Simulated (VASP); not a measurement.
Data:

```
CELL_PARAMETERS angstrom
      0.00000     2.65344     2.68846
      2.69759     0.00000     2.68846
      2.69759     2.65344     0.00000
ATOMIC_POSITIONS crystal
  Mg 0.00000 0.00000 0.00000
  Se 0.49161 0.50839 0.50839
```

The numbers are results of PBE GGA, VASP's PBE PAW potentials (set 64) (plane waves; VASP), not measurements. Numerical set-up: 400 eV cut-off, 8×8×8 Γ-centred mesh, Gaussian smearing of 0.050 eV, potentials Mg Se.

### Question
Give the force on each atom (eV/Å).

### Answer

| atom | Fx | Fy | Fz |
|---|---|---|---|
| Mg1 | 0.132 | 0.000 | 0.000 |
| Se2 | -0.132 | 0.000 | 0.000 |

### Question
Give the stress tensor in GPa (positive for a compressed cell).

### Answer

```
5.20  0.00  0.00
0.00  7.01  0.00
0.00  0.00  5.36
```
The pressure is its mean diagonal, 5.86 GPa.

The compound is MgSe in the rock salt structure. The cell was not relaxed at this level, atoms are displaced from their ideal sites.
